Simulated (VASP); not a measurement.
# Y3Mg (Fm-3m) in VASP: relaxation of cell and atoms with LDA

Aim: the relaxation of cell and atoms of Y3Mg with LDA.

Everything below comes from runs of VASP 6.6.1. Logs are shortened: lines on timing, memory, paths and dates and some standing lists are left out, and cuts for length are marked.

## 1. The cell of the first run

The structure is cubic, space group Fm-3m (No. 225). Conventional cell: a = 7.840 Å, b = 7.840 Å, c = 7.840 Å, α = 90.00°, β = 90.00°, γ = 90.00°. Mg (site symmetry m-3m) has 14 Y at 3.39 to 3.92 Å within 4.5 Å. Y (site symmetry m-3m) has 8 Y at 3.39 Å and 6 Mg at 3.92 Å within 4.5 Å. Y (site symmetry -43m) has 4 Mg at 3.39 Å and 10 Y at 3.39 to 3.92 Å within 4.5 Å.

## 2. Relaxation of cell and atoms, LDA

INCAR

```
PREC = Accurate
ENCUT = 840
EDIFF = 1E-7
ISMEAR = -1
SIGMA = 0.1
LREAL = F
LASPH = T
NELM = 120
ALGO = Normal
ISIF = 3
LWAVE = F
LCHARG = F
GGA = CA
IBRION = 2
NSW = 80
EDIFFG = -0.03
GGA_COMPAT = F
NELMIN = 4
```

KPOINTS

```
regular mesh
0
Gamma
  5 5 5
```

POSCAR

```
Y3Mg
1.0
    0.0000000000      3.9200000000      3.9200000000
    3.9200000000      0.0000000000      3.9200000000
    3.9200000000      3.9200000000      0.0000000000
Mg Y
1 3
Direct
    0.0000000000      0.0000000000      0.0000000000
    0.5000000000      0.5000000000      0.5000000000
    0.2500000000      0.2500000000      0.2500000000
    0.7500000000      0.7500000000      0.7500000000
```

Potentials or basis: VASP PAW LDA potentials, release 64 (Mg_sv, Y_sv).

Command:

```bash
$ cat potpaw_LDA.64/Mg_sv/POTCAR potpaw_LDA.64/Y_sv/POTCAR > POTCAR
$ mpirun -np 1 vasp_std > vasp.out
```

OUTCAR:

```text
PREC = Accurate
   ENCUT = 840
   EDIFF = 1E-7
   ISMEAR = -1
   LREAL = F
   LASPH = T
   NELM = 120
   ISIF = 3
   GGA = CA
   IBRION = 2
   NSW = 80
   EDIFFG = -0.03
   NELMIN = 4

 ion  position               nearest neighbor table
   1  0.000  0.000  0.000-
   2  0.500  0.500  0.500-   3 3.39   3 3.39   3 3.39   3 3.39   4 3.39   4 3.39   4 3.39   4 3.39

   3  0.250  0.250  0.250-   2 3.39   2 3.39   2 3.39   2 3.39   4 3.92   4 3.92   4 3.92   4 3.92
                             4 3.92   4 3.92
   4  0.750  0.750  0.750-   2 3.39   2 3.39   2 3.39   2 3.39   3 3.92   3 3.92   3 3.92   3 3.92
                             3 3.92   3 3.92

  LATTYP: Found a face centered cubic cell.
 ALAT       =     7.8400000000

  Lattice vectors:

 A1 = (   0.0000000000,   3.9200000000,   3.9200000000)
 A2 = (   3.9200000000,   0.0000000000,   3.9200000000)
 A3 = (   3.9200000000,   3.9200000000,   0.0000000000)

Analysis of symmetry for initial positions (statically):
=====================================================================
 Subroutine PRICEL returns:
 Original cell was already a primitive cell.

 Routine SETGRP: Setting up the symmetry group for a
 face centered cubic supercell.

 Subroutine GETGRP returns: Found 48 space group operations
 (whereof 48 operations were pure point group operations)
 out of a pool of 48 trial point group operations.

The static configuration has the point symmetry O_h .

Analysis of symmetry for dynamics (positions and initial velocities):
=====================================================================
 Subroutine PRICEL returns:
 Original cell was already a primitive cell.

 Routine SETGRP: Setting up the symmetry group for a
 face centered cubic supercell.

 Subroutine GETGRP returns: Found 48 space group operations
 (whereof 48 operations were pure point group operations)
 out of a pool of 48 trial point group operations.

The dynamic configuration has the point symmetry O_h .

 Subroutine INISYM returns: Found 48 space group operations
 (whereof 48 operations are pure point group operations),
 and found     1 'primitive' translations

----------------------------------------------------------------------------------------

                                     Primitive cell

  volume of cell :     120.4726

  direct lattice vectors                    reciprocal lattice vectors
     0.000000000  3.920000000  3.920000000    -0.127551020  0.127551020  0.127551020
     3.920000000  0.000000000  3.920000000     0.127551020 -0.127551020  0.127551020
     3.920000000  3.920000000  0.000000000     0.127551020  0.127551020 -0.127551020

  length of vectors
     5.543717165  5.543717165  5.543717165     0.220924848  0.220924848  0.220924848

  position of ions in fractional coordinates (direct lattice)
     0.000000000  0.000000000  0.000000000
     0.500000000  0.500000000  0.500000000
     0.250000000  0.250000000  0.250000000
     0.750000000  0.750000000  0.750000000

  ion indices of the primitive-cell ions
   primitive index   ion index
                 1           1
                 2           2
                 3           3
                 4           4

----------------------------------------------------------------------------------------

 KPOINTS: regular mesh

Automatic generation of k-mesh.
 Grid dimensions read from file:
 generate k-points for:    5    5    5

 Generating k-lattice:

  Cartesian coordinates                     Fractional coordinates (reciprocal lattice)
    -0.025510204  0.025510204  0.025510204     0.200000000  0.000000000  0.000000000
     0.025510204 -0.025510204  0.025510204     0.000000000  0.200000000  0.000000000
     0.025510204  0.025510204 -0.025510204     0.000000000  0.000000000  0.200000000

  Length of vectors
     0.044184970  0.044184970  0.044184970

  Shift w.r.t. Gamma in fractional coordinates (k-lattice)
     0.000000000  0.000000000  0.000000000

 Subroutine IBZKPT returns following result:
 ===========================================

 Found     10 irreducible k-points:

 Following reciprocal coordinates:
            Coordinates               Weight
  0.000000  0.000000  0.000000      1.000000
  0.200000  0.000000  0.000000      8.000000
  0.400000  0.000000  0.000000      8.000000
  0.200000  0.200000  0.000000      6.000000
  0.400000  0.200000  0.000000     24.000000
 -0.400000  0.200000  0.000000     24.000000
 -0.200000  0.200000  0.000000     12.000000
  0.400000  0.400000  0.000000      6.000000
 -0.400000  0.400000  0.000000     12.000000
 -0.400000  0.400000  0.200000     24.000000
   k-points           NKPTS =     10   k-points in BZ     NKDIM =     10   number of bands    NBANDS=     25
   number of dos      NEDOS =    301   number of ions     NIONS =      4
   total plane-waves  NPLWV = 157464
   dimension x,y,z NGX =    54 NGY =   54 NGZ =   54
   dimension x,y,z NGXF=   108 NGYF=  108 NGZF=  108
   ions per type =               1   3
   NGX,Y,Z   is equivalent  to a cutoff of  16.19, 16.19, 16.19 a.u.
   NGXF,Y,Z  is equivalent  to a cutoff of  32.39, 32.39, 32.39 a.u.
 SYSTEM =  unknown system
   PREC   = accura    normal or accurate (medium, high low for compatibility)
   ISTART =      0    job   : 0-new  1-cont  2-samecut
   ICHARG =      2    charge: 1-file 2-atom 10-const
   ISPIN  =      1    spin polarized calculation?
   LNONCOLLINEAR =      F non collinear calculations
   LSORBIT =      F    spin-orbit coupling
   LASPH  =      T    aspherical Exc in radial PAW
   ENCUT  =  840.0 eV  61.74 Ry    7.86 a.u.  13.10 13.10 13.10*2*pi/ulx,y,z
   NELM   =    120;   NELMIN=  4; NELMDL= -5     # of ELM steps
   EDIFF  = 0.1E-06   stopping-criterion for ELM
   LREAL  =      F    real-space projection
   EDIFFG = -.3E-01   stopping-criterion for IOM
   NSW    =     80    number of steps for IOM
   IBRION =      2    ionic relax: 0-MD 1-quasi-New 2-CG
   NFREE  =      1    steps in history (QN), initial steepest desc. (CG)
   ISIF   =      3    stress and relaxation
   ISYM   =      2    0-nonsym 1-usesym 2-fastsym
   POTIM  = 0.5000    time-step for ionic-motion
   TEBEG  =    0.0;   TEEND  =   0.0 temperature during run
   PSTRESS=    0.0 pullay stress
   NELECT =      43.0000    total number of electrons
   NUPDOWN=      -1.0000    fix difference up-down
   EMIN   =  10.00;   EMAX   =-10.00  energy-range for DOS
   EFERMI =   0.00;   METHOD = LEGACY
   ISMEAR =    -1;   SIGMA  =   0.10  broadening in eV -4-tet -1-fermi 0-gaus
   EFERMI_NEDOS =   21; number of points for ismear=-14 and -15
   IALGO  =     38    algorithm
   IMIX   =      4    mixing-type and parameters
     AMIX     =   0.40;   BMIX     =  1.00
     AMIX_MAG =   1.60;   BMIX_MAG =  1.00
  volume/ion in A,a.u.               =      30.12       203.25
  Fermi-wavevector in a.u.,A,eV,Ry     =   1.161275  2.194491 18.348254  1.348559
  Thomas-Fermi vector in A             =   2.297848
   LORBIT       =      0    0 simple, 1 ext, 2 COOP (PROOUT), +10 PAW based schemes
   GGA     = CA    functional components
   LHFCALC =     F    Hartree Fock is set to
   AEXX    =    0.0000 exact exchange contribution
   IVDW    =     0    specifies the selected vdW correction
   LEPSILON=     F    determine dielectric tensor
   LRPA    =     F    only Hartree local field effects (RPA)
 conjugate gradient relaxation of ions
 non-spin polarized calculation
  energy-cutoff  :      840.00
  volume of cell :      120.47
 maximum number of plane-waves:      6688
 NGX is ok and might be reduce to    54
   NGX = 27   NGY = 27   NGZ = 27

--------------------------------------- Ionic step        1  -------------------------------------------

 number of electron      43.0000007 magnetization

 Free energy of the ion-electron system (eV)
  ---------------------------------------------------
  ext. energy  EPLUGINS =         0.00000000
  ---------------------------------------------------
  free energy    TOTEN  =       -22.38761475 eV

  energy without entropy =      -22.17593455  energy(sigma->0) =      -22.28177465

------------------------ aborting loop because EDIFF is reached ----------------------------------------

  FORCE on cell =-STRESS in cart. coord.  units (eV):
  Direction    XX          YY          ZZ          XY          YZ          ZX
  --------------------------------------------------------------------------------------
  -------------------------------------------------------------------------------------
  Total       -2.6949817     -2.6949817     -2.6949817     -0.0000000     -0.0000000      0.0000000
  in kB      -35.8408424    -35.8408424    -35.8408424     -0.0000000     -0.0000000      0.0000000
  external PRESSURE =     -35.8408424 kB  Pullay stress =       0.0000000 kB

 VOLUME and BASIS-vectors are now :
 -----------------------------------------------------------------------------
  energy-cutoff  :      840.00
  volume of cell :      120.47
      direct lattice vectors                 reciprocal lattice vectors
     0.000000000  3.920000000  3.920000000    -0.127551020  0.127551020  0.127551020
     3.920000000  0.000000000  3.920000000     0.127551020 -0.127551020  0.127551020
     3.920000000  3.920000000  0.000000000     0.127551020  0.127551020 -0.127551020
[... 39 lines left out ...]
 POSITION                                       TOTAL-FORCE (eV/Angst)
 -----------------------------------------------------------------------------------
      7.58517      7.58517      7.58517        -0.000000      0.000000     -0.000000
      3.79259      3.79259      3.79259        -0.000000      0.000000     -0.000000
      1.89629      1.89629      1.89629         0.000000      0.000000      0.000000
      5.68888      5.68888      5.68888        -0.000000     -0.000000     -0.000000
 -----------------------------------------------------------------------------------
    total drift:                                0.000000      0.000000     -0.000000

  FREE ENERGIE OF THE ION-ELECTRON SYSTEM (eV)
  ---------------------------------------------------
  free  energy   TOTEN  =       -22.5164868957 eV

  energy  without entropy=      -22.3257113637  energy(sigma->0) =      -22.42109913

--------------------------------------- Ionic step        3  -------------------------------------------

 number of electron      42.9999999 magnetization

 Free energy of the ion-electron system (eV)
  ---------------------------------------------------
  ext. energy  EPLUGINS =         0.00000000
  ---------------------------------------------------
  free energy    TOTEN  =       -22.51688149 eV

  energy without entropy =      -22.32499992  energy(sigma->0) =      -22.42094071

 E-fermi :   3.2592     XC(G=0):  -9.9098

 val. band max:        3.2577021292   @ k =   0.4000   0.4000   0.0000
 cond. band min:       3.2862169895   @ k =  -0.2000   0.2000   0.0000
 fundamental gap:      0.0285148603
 Fermi energy:         3.2591792599

 k-point     1 :       0.0000    0.0000    0.0000
  band No.  band energies     occupation
      1     -71.1695      2.00000
      2     -39.1712      2.00000
      3     -39.0570      2.00000
      4     -38.9938      2.00000
      5     -38.6575      2.00000
      6     -38.6575      2.00000
[... 17 lines left out ...]
     24       3.8080      0.00824
     25       3.8080      0.00824
[... 272 lines left out ...]
 POSITION                                       TOTAL-FORCE (eV/Angst)
 -----------------------------------------------------------------------------------
      0.00000      0.00000      0.00000        -0.000000      0.000000     -0.000000
      3.79868      3.79868      3.79868        -0.000000      0.000000     -0.000000
      1.89934      1.89934      1.89934        -0.000000     -0.000000      0.000000
      5.69802      5.69802      5.69802         0.000000      0.000000      0.000000
 -----------------------------------------------------------------------------------
    total drift:                                0.000000      0.000000     -0.000000

  FREE ENERGIE OF THE ION-ELECTRON SYSTEM (eV)
  ---------------------------------------------------
  free  energy   TOTEN  =       -22.5168814931 eV

  energy  without entropy=      -22.3249999233  energy(sigma->0) =      -22.42094071

 reached required accuracy - stopping structural energy minimisation
```

It took 6.7 min on 1 thread of Intel Xeon Platinum 8488C (Sapphire Rapids), shared host; peak memory 0.38 GiB.

What came out:

| Property | Result |
| --- | --- |
| Free energy | -22.5169 eV |
| Relaxed volume | 27.41 Å³/atom |
| Relaxed cell | a = 5.372 Å, b = 5.372 Å, c = 5.372 Å, α = 60.00°, β = 60.00°, γ = 60.00° |
| Space group after relaxing (to 0.1 Å) | Fm-3m (No. 225) |
| Energy gained by relaxing | 32.3 meV/atom |
| Ionic steps | 3 |
| Pressure after relaxing | 0.0 GPa |
| Band gap on the k mesh | zero (an odd number of electrons rules out a gap without spin polarisation) |

The path:
```
step  energy change (eV)  largest force (eV/Å)  pressure (GPa)  volume (Å³)
   1              0.0000                0.0000           -3.58       120.47
   2             -0.1289                0.0000            0.22       109.10
   3             -0.1293                0.0000            0.00       109.63
```

Final structure:
```xyz
4
Lattice="0.0000 3.7987 3.7987 3.7987 0.0000 3.7987 3.7987 3.7987 0.0000" Properties=species:S:1:pos:R:3 pbc="T T T"
Mg    0.0000    0.0000    0.0000
Y     3.7987    3.7987    3.7987
Y     1.8993    1.8993    1.8993
Y     5.6980    5.6980    5.6980
```

Levels at points of the mesh, in eV from the Fermi level:
| k point | band 19 | band 20 | band 21 | band 22 | band 23 | band 24 |
| --- | --- | --- | --- | --- | --- | --- |
| (0.00, 0.00, 0.00) | -1.20 | -0.77 | -0.77 | -0.77 | 0.55 | 0.55 |

Caveat: the highest band is partly filled, so the run has too few bands.

The gap in the log of VASP goes by the Fermi energy; the results here count the filled bands.